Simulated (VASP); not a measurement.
# DyN (Pm-3m) in VASP: notebook

The runs below take DyN through single point, with LDA+U.

Everything below comes from runs of VASP 6.6.1. Logs are shortened: lines on timing, memory, paths and dates and some standing lists are left out, and cuts for length are marked.

## 1. The cell of the first run

It takes space group Pm-3m (No. 221, cubic). Conventional cell: a = 2.962 Å, b = 2.962 Å, c = 2.962 Å, α = 90.00°, β = 90.00°, γ = 90.00°. Dy (site symmetry m-3m) has 8 N at 2.57 Å and 6 Dy at 2.96 Å within 3.4 Å. Within 3.4 Å of N (site symmetry m-3m) lie 8 Dy at 2.57 Å and 6 N at 2.96 Å.

## 2. Single point, LDA+U, collinear spin, ferromagnetic start

INCAR reads:

```
SYSTEM = DyN
  ALGO = Normal
  EDIFF = 1E-6
  ENCUT = 600
  GGA = CA
  GGA_COMPAT = .FALSE.
  ISIF = 2
  ISMEAR = 0
  ISPIN = 2
  LASPH = .TRUE.
  LCHARG = .TRUE.
  LDAU = .TRUE.
  LDAUJ = 0 0
  LDAUL = 3 -1
  LDAUPRINT = 1
  LDAUTYPE = 2
  LDAUU = 5 0
  LELF = .TRUE.
  LMAXMIX = 6
  LORBIT = 11
  LREAL = .FALSE.
  LVHAR = .TRUE.
  LWAVE = .FALSE.
  MAGMOM = 5 0
  NBANDS = 24
  NELM = 200
  PREC = Accurate
  SIGMA = 0.05
```

KPOINTS reads:

```
k-points
0
G
  6 6 6
  0 0 0
```

POSCAR reads:

```
DyN
1.0
    2.9623967600      0.0000000000      0.0000000000
    0.0000000000      2.9623967600      0.0000000000
    0.0000000000      0.0000000000      2.9623967600
Dy N
1 1
Direct
    0.0000000000      0.0000000000      0.0000000000
    0.5000000000      0.5000000000      0.5000000000
```

Potentials or basis: VASP PAW PBE potentials, release 64 (Dy, N).

Run with:

```console
cat potpaw_PBE.64/Dy/POTCAR potpaw_PBE.64/N/POTCAR > POTCAR
mpirun -np 1 vasp_std > vasp.out
```

OUTCAR:

```text
SYSTEM = DyN
   EDIFF = 1E-6
   ENCUT = 600
   GGA = CA
   ISIF = 2
   ISMEAR = 0
   ISPIN = 2
   LASPH = .TRUE.
   LORBIT = 11
   LREAL = .FALSE.
   NELM = 200
   PREC = Accurate

 ion  position               nearest neighbor table
   1  0.000  0.000  0.000-   2 2.57   2 2.57   2 2.57   2 2.57   2 2.57   2 2.57   2 2.57   2 2.57

   2  0.500  0.500  0.500-   1 2.57   1 2.57   1 2.57   1 2.57   1 2.57   1 2.57   1 2.57   1 2.57

  LATTYP: Found a simple cubic cell.
 ALAT       =     2.9623967600

  Lattice vectors:

 A1 = (   2.9623967600,   0.0000000000,   0.0000000000)
 A2 = (   0.0000000000,   2.9623967600,   0.0000000000)
 A3 = (   0.0000000000,   0.0000000000,   2.9623967600)

Analysis of symmetry for initial positions (statically):
=====================================================================
 Subroutine PRICEL returns:
 Original cell was already a primitive cell.

 Routine SETGRP: Setting up the symmetry group for a
 simple cubic supercell.

 Subroutine GETGRP returns: Found 48 space group operations
 (whereof 48 operations were pure point group operations)
 out of a pool of 48 trial point group operations.

The static configuration has the point symmetry O_h .

Analysis of symmetry for dynamics (positions and initial velocities):
=====================================================================
 Subroutine PRICEL returns:
 Original cell was already a primitive cell.

 Routine SETGRP: Setting up the symmetry group for a
 simple cubic supercell.

 Subroutine GETGRP returns: Found 48 space group operations
 (whereof 48 operations were pure point group operations)
 out of a pool of 48 trial point group operations.

The dynamic configuration has the point symmetry O_h .

Analysis of structural, dynamic, and magnetic symmetry:
=====================================================================
 Subroutine PRICEL returns:
 Original cell was already a primitive cell.

 Routine SETGRP: Setting up the symmetry group for a
 simple cubic supercell.

 Subroutine GETGRP returns: Found 48 space group operations
 (whereof 48 operations were pure point group operations)
 out of a pool of 48 trial point group operations.

The overall configuration has the point symmetry O_h .

 Subroutine INISYM returns: Found 48 space group operations
 (whereof 48 operations are pure point group operations),
 and found     1 'primitive' translations

----------------------------------------------------------------------------------------

                                     Primitive cell

  volume of cell :      25.9974

  direct lattice vectors                    reciprocal lattice vectors
     2.962396760  0.000000000  0.000000000     0.337564506  0.000000000  0.000000000
     0.000000000  2.962396760  0.000000000     0.000000000  0.337564506  0.000000000
     0.000000000  0.000000000  2.962396760     0.000000000  0.000000000  0.337564506

  length of vectors
     2.962396760  2.962396760  2.962396760     0.337564506  0.337564506  0.337564506

  position of ions in fractional coordinates (direct lattice)
     0.000000000  0.000000000  0.000000000
     0.500000000  0.500000000  0.500000000

  ion indices of the primitive-cell ions
   primitive index   ion index
                 1           1
                 2           2

----------------------------------------------------------------------------------------

 KPOINTS: k-points

Automatic generation of k-mesh.
 Grid dimensions read from file:
 generate k-points for:    6    6    6

 Generating k-lattice:

  Cartesian coordinates                     Fractional coordinates (reciprocal lattice)
     0.056260751  0.000000000  0.000000000     0.166666667  0.000000000  0.000000000
     0.000000000  0.056260751  0.000000000     0.000000000  0.166666667  0.000000000
[... 68 lines left out ...]
   ISMEAR =     0;   SIGMA  =   0.05  broadening in eV -4-tet -1-fermi 0-gaus
   EFERMI_NEDOS =   21; number of points for ismear=-14 and -15
   IALGO  =     38    algorithm
   IMIX   =      4    mixing-type and parameters
     AMIX     =   0.40;   BMIX     =  1.00
     AMIX_MAG =   1.60;   BMIX_MAG =  1.00
  volume/ion in A,a.u.               =      13.00        87.72
  Fermi-wavevector in a.u.,A,eV,Ry     =   1.615889  3.053588 35.526149  2.611098
  Thomas-Fermi vector in A             =   2.710564
   LORBIT       =     11    0 simple, 1 ext, 2 COOP (PROOUT), +10 PAW based schemes
 LDA+U is selected, type is set to LDAUTYPE =  2
   angular momentum for each species LDAUL =     3   -1
   U (eV)           for each species LDAUU =   5.0  0.0
   J (eV)           for each species LDAUJ =   0.0  0.0
   GGA     = CA    functional components
   LHFCALC =     F    Hartree Fock is set to
   AEXX    =    0.0000 exact exchange contribution
   IVDW    =     0    specifies the selected vdW correction
   LEPSILON=     F    determine dielectric tensor
   LRPA    =     F    only Hartree local field effects (RPA)
 spin polarized calculation
 Gauss-broadening in eV      SIGMA  =   0.05
  energy-cutoff  :      600.00
  volume of cell :       26.00
 maximum number of plane-waves:       912
 NGX is ok and might be reduce to    24
   NGX = 11   NGY = 11   NGZ = 11

atom =   1  type =  1  l = 3

 onsite density matrix

spin component  1

  0.9953 -0.0000 -0.0025 -0.0000  0.0000 -0.0000 -0.0000
 -0.0000  1.0069  0.0000  0.0000 -0.0000 -0.0000  0.0000
 -0.0025  0.0000  0.9966 -0.0000 -0.0000 -0.0000 -0.0000
 -0.0000  0.0000 -0.0000  0.9934  0.0000 -0.0000  0.0000
  0.0000 -0.0000 -0.0000  0.0000  0.9966 -0.0000  0.0025
 -0.0000 -0.0000 -0.0000 -0.0000 -0.0000  0.9985  0.0000
 -0.0000  0.0000 -0.0000  0.0000  0.0025  0.0000  0.9953

spin component  2

  0.4765 -0.0000  0.3627  0.0000  0.0000  0.0000  0.0000
 -0.0000  0.0346  0.0000  0.0000  0.0000  0.0000  0.0000
  0.3627  0.0000  0.2892  0.0000 -0.0000 -0.0000  0.0000
  0.0000  0.0000  0.0000  0.7574  0.0000  0.0000  0.0000
  0.0000  0.0000 -0.0000  0.0000  0.2892  0.0000 -0.3627
  0.0000  0.0000 -0.0000  0.0000  0.0000  0.0082 -0.0000
  0.0000  0.0000  0.0000  0.0000 -0.3627 -0.0000  0.4765

 occupancies and eigenvectors

  o =  0.0082  v =  0.0000  0.0000  0.0000  0.0000  0.0000  0.0000  0.0000  0.6124  0.0000 -0.7906 -0.0000 -0.0000 -0.0000 -0.0000      0.0000  0.0000  0.0000  0.0000  0.0000  0.0000  0.0000  0.0000  0.0000  0.0000  0.0000  0.0000  0.0000  0.0000
  o =  0.0082  v =  0.0000  0.0000  0.0000  0.0000  0.0000  0.0000  0.0000  0.0000  0.0000  0.0000 -0.0000 -0.7906 -0.0004 -0.6124      0.0000  0.0000  0.0000  0.0000  0.0000  0.0000  0.0000  0.0000  0.0000  0.0000  0.0000  0.0000  0.0000  0.0000
  o =  0.0082  v =  0.0000  0.0000  0.0000  0.0000  0.0000  0.0000  0.0000  0.0000  0.0000 -0.0000 -0.0000 -0.0003  1.0000 -0.0003      0.0000  0.0000  0.0000  0.0000  0.0000  0.0000  0.0000  0.0000  0.0000  0.0000  0.0000  0.0000  0.0000  0.0000
  o =  0.0346  v =  0.0000  0.0000  0.0000  0.0000  0.0000  0.0000  0.0000  0.0000 -1.0000 -0.0000 -0.0000 -0.0000  0.0000 -0.0000      0.0000  0.0000  0.0000  0.0000  0.0000  0.0000  0.0000  0.0000  0.0000  0.0000  0.0000  0.0000  0.0000  0.0000
  o =  0.7574  v =  0.0000  0.0000  0.0000  0.0000  0.0000  0.0000  0.0000 -0.7906  0.0000 -0.6124 -0.0000 -0.0000 -0.0000 -0.0000      0.0000  0.0000  0.0000  0.0000  0.0000  0.0000  0.0000  0.0000  0.0000  0.0000  0.0000  0.0000  0.0000  0.0000
  o =  0.7574  v =  0.0000  0.0000  0.0000  0.0000  0.0000  0.0000  0.0000  0.0000 -0.0000  0.0000  0.0001  0.6124  0.0000 -0.7906      0.0000  0.0000  0.0000  0.0000  0.0000  0.0000  0.0000  0.0000  0.0000  0.0000  0.0000  0.0000  0.0000  0.0000
  o =  0.7574  v =  0.0000  0.0000  0.0000  0.0000  0.0000  0.0000  0.0000  0.0000  0.0000 -0.0000  1.0000 -0.0001  0.0000  0.0001      0.0000  0.0000  0.0000  0.0000  0.0000  0.0000  0.0000  0.0000  0.0000  0.0000  0.0000  0.0000  0.0000  0.0000
  o =  0.9934  v =  0.0000 -0.0000  0.0000  1.0000 -0.0004  0.0000  0.0005  0.0000  0.0000  0.0000  0.0000  0.0000  0.0000  0.0000      0.0000  0.0000  0.0000  0.0000  0.0000  0.0000  0.0000  0.0000  0.0000  0.0000  0.0000  0.0000  0.0000  0.0000
  o =  0.9934  v = -0.0016  0.0000 -0.0013  0.0007  0.6124  0.0000 -0.7906  0.0000  0.0000  0.0000  0.0000  0.0000  0.0000  0.0000      0.0000  0.0000  0.0000  0.0000  0.0000  0.0000  0.0000  0.0000  0.0000  0.0000  0.0000  0.0000  0.0000  0.0000
  o =  0.9934  v =  0.7906 -0.0000  0.6124 -0.0000  0.0013  0.0000 -0.0016  0.0000  0.0000  0.0000  0.0000  0.0000  0.0000  0.0000      0.0000  0.0000  0.0000  0.0000  0.0000  0.0000  0.0000  0.0000  0.0000  0.0000  0.0000  0.0000  0.0000  0.0000
  o =  0.9985  v =  0.0001 -0.0000 -0.0001  0.0000 -0.7902 -0.0300 -0.6121  0.0000  0.0000  0.0000  0.0000  0.0000  0.0000  0.0000      0.0000  0.0000  0.0000  0.0000  0.0000  0.0000  0.0000  0.0000  0.0000  0.0000  0.0000  0.0000  0.0000  0.0000
  o =  0.9985  v =  0.6124  0.0000 -0.7906 -0.0000  0.0001 -0.0000  0.0001  0.0000  0.0000  0.0000  0.0000  0.0000  0.0000  0.0000      0.0000  0.0000  0.0000  0.0000  0.0000  0.0000  0.0000  0.0000  0.0000  0.0000  0.0000  0.0000  0.0000  0.0000
  o =  0.9985  v =  0.0000 -0.0000 -0.0000 -0.0000 -0.0237  0.9995 -0.0184  0.0000  0.0000  0.0000  0.0000  0.0000  0.0000  0.0000      0.0000  0.0000  0.0000  0.0000  0.0000  0.0000  0.0000  0.0000  0.0000  0.0000  0.0000  0.0000  0.0000  0.0000
  o =  1.0069  v =  0.0000 -1.0000 -0.0000 -0.0000  0.0000 -0.0000 -0.0000  0.0000  0.0000  0.0000  0.0000  0.0000  0.0000  0.0000      0.0000  0.0000  0.0000  0.0000  0.0000  0.0000  0.0000  0.0000  0.0000  0.0000  0.0000  0.0000  0.0000  0.0000

 number of electron      25.0000018 magnetization       4.6956617

 Free energy of the ion-electron system (eV)
  ---------------------------------------------------
  ext. energy  EPLUGINS =         0.00000000
  ---------------------------------------------------
  free energy    TOTEN  =       -17.09069954 eV

  energy without entropy =      -17.08311765  energy(sigma->0) =      -17.08690859

 E-fermi :   4.2712     XC(G=0): -13.0832

 val. band max:        4.2628354407   @ k =   0.5000   0.1667   0.1667
 cond. band min:       4.2772094427   @ k =   0.5000   0.5000   0.1667
 fundamental gap:      0.0143740020
 Fermi energy:         4.2711939683

 spin component 1

 k-point     1 :       0.0000    0.0000    0.0000
  band No.  band energies     occupation
      1     -41.5630      1.00000
      2     -16.7597      1.00000
      3     -16.7597      1.00000
      4     -16.7597      1.00000
      5      -9.1662      1.00000
      6      -0.8027      1.00000
[... 529 lines left out ...]
     23      16.7196      0.00000
     24      25.6723      0.00000
 Fermi energy:         4.2711939683

 spin component 2

 k-point     1 :       0.0000    0.0000    0.0000
  band No.  band energies     occupation
      1     -39.7284      1.00000
      2     -15.3721      1.00000
      3     -15.3721      1.00000
      4     -15.3721      1.00000
      5      -9.0806      1.00000
      6       3.5191      1.00000
[... 529 lines left out ...]
     23      17.4004      0.00000
     24      27.0388      0.00000

------------------------ aborting loop because EDIFF is reached ----------------------------------------

  FORCE on cell =-STRESS in cart. coord.  units (eV):
  Direction    XX          YY          ZZ          XY          YZ          ZX
  --------------------------------------------------------------------------------------
  -------------------------------------------------------------------------------------
  Total       -0.7148220     -0.7148220     -0.7148220     -0.0000000     -0.0000000     -0.0000000
  in kB      -44.0533392    -44.0533392    -44.0533392     -0.0000000     -0.0000000     -0.0000000
  external PRESSURE =     -44.0533392 kB  Pullay stress =       0.0000000 kB

 VOLUME and BASIS-vectors are now :
 -----------------------------------------------------------------------------
  energy-cutoff  :      600.00
  volume of cell :       26.00
      direct lattice vectors                 reciprocal lattice vectors
     2.962396760  0.000000000  0.000000000     0.337564506  0.000000000  0.000000000
     0.000000000  2.962396760  0.000000000     0.000000000  0.337564506  0.000000000
     0.000000000  0.000000000  2.962396760     0.000000000  0.000000000  0.337564506

 POSITION                                       TOTAL-FORCE (eV/Angst)
 -----------------------------------------------------------------------------------
      0.00000      0.00000      0.00000         0.000000      0.000000      0.000000
      1.48120      1.48120      1.48120         0.000000      0.000000      0.000000
 -----------------------------------------------------------------------------------
    total drift:                                0.000000      0.000000      0.000000

  FREE ENERGIE OF THE ION-ELECTRON SYSTEM (eV)
  ---------------------------------------------------
  free  energy   TOTEN  =       -17.0906995421 eV

  energy  without entropy=      -17.0831176453  energy(sigma->0) =      -17.08690859

 total charge

# of ion       s       p       d       f       tot
--------------------------------------------------
    1        2.107   5.877   0.626   9.302  17.912
    2        1.232   2.346   0.000   0.000   3.578
--------------------------------------------------
tot          3.339   8.224   0.626   9.302  21.491

 magnetization (x)

# of ion       s       p       d       f       tot
--------------------------------------------------
    1        0.004  -0.050   0.011   4.648   4.613
    2       -0.001   0.006   0.000   0.000   0.006
--------------------------------------------------
tot          0.004  -0.044   0.011   4.648   4.619
```

Wall time 76 s (1 thread of Intel Xeon 8481C, shared host); peak memory 0.17 GiB.

What came out:

```yaml
Free_energy: -17.0907 eV
Pressure: -4.4 GPa
Net_moment: 4.70 μB per cell
Site_moments: Dy +4.61; N +0.01 μB
Valence_electrons_inside_the_program's_atomic_spheres: Dy 17.91; N 3.58
```

Eigenvalues of the final occupation matrices:
```tsv
site	spin	trace	eigenvalues
site 1 f	1	6.98	0.99 0.99 0.99 1.00 1.00 1.00 1.01
site 1 f	2	2.33	0.01 0.01 0.01 0.03 0.76 0.76 0.76
```

Caveat: the magnetic or orbital state may not be the lowest; the cell stands under tension; the PAW data sets were made with another functional, which shifts forces and pressure a little; spin-orbit coupling is left out, which moves the levels of the heavy elements. The state reached can hang on the start; a lower one may exist.

(Continued in part 2 of 2.)
